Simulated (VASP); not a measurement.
Computed with PBEsol GGA, VASP's PBE PAW potentials (set 64) (plane waves; VASP).

A VASP calculation is set up with these files.

### KPOINTS
```
kpoints
0
Gamma
  10 10 10
```

**POSCAR**
```
MgS
1
   -0.0000000000     2.3948489859     2.3948489859
    2.3948489859    -0.0000000000     2.3948489859
    2.3948489859     2.3948489859     0.0000000000
Mg S
1 1
Direct
  0.0000000000   0.0000000000   0.0000000000
  0.5000000000   0.5000000000   0.5000000000
```

**INCAR**
```
! general
SYSTEM  = MgS
PREC    = Accurate
ENCUT   = 500   ! plane-wave cut-off (eV)
LREAL   = .FALSE.
LASPH   = .TRUE.   ! aspherical one-centre terms

! electronic loop
EDIFF   = 1E-6
NELM    = 100
ALGO    = Normal

! smearing
ISMEAR  = 0   ! Gaussian
SIGMA   = 0.05

! functional
GGA     = PS   ! PBEsol

! ions
IBRION  = 2   ! conjugate gradients
NSW     = 40
ISIF    = 3
EDIFFG  = -0.02
PSTRESS = 300

! output
LWAVE   = .FALSE.
LCHARG  = .FALSE.
```

POTCAR, in this order: Mg S (PBE.64 set). Program: vasp_std.

### Question
What does the run give for the energy per atom (σ→0) and band gap (on the k-mesh)?

### Answer

- energy per atom (σ→0) = -4.261 eV/atom
- band gap (on the k-mesh) = 3.18 eV

File OSZICAR (with PSTRESS set, F and E0 in the last line include the pressure–volume term, so they are enthalpies per cell; the energy itself is in the last DAV line):
```
...
DAV:   5    -0.885715018259E+01   -0.18975E-05   -0.18975E-05   992   0.294E-02    0.556E+00
DAV:   6    -0.856983709206E+01    0.28731E+00   -0.60348E-01   768   0.417E+00    0.426E+00
DAV:   7    -0.852385591269E+01    0.45981E-01   -0.21877E-01   896   0.259E+00    0.238E+00
DAV:   8    -0.852208160453E+01    0.17743E-02   -0.63120E-03   912   0.624E-01    0.688E-01
DAV:   9    -0.852202935447E+01    0.52250E-04   -0.15017E-04  1032   0.112E-01    0.172E-01
DAV:  10    -0.852203321586E+01   -0.38614E-05   -0.14864E-05  1040   0.280E-02    0.311E-02
DAV:  11    -0.852203340364E+01   -0.18779E-06   -0.63506E-07   656   0.543E-03
   1 F= -.33783401E+01 E0= -.33783401E+01  d E =-.337834E+01
```

The structure was generated: MgS was put into the rock salt type (Fm-3m), which need not be its known phase. It was relaxed first under an external pressure of 30 GPa.
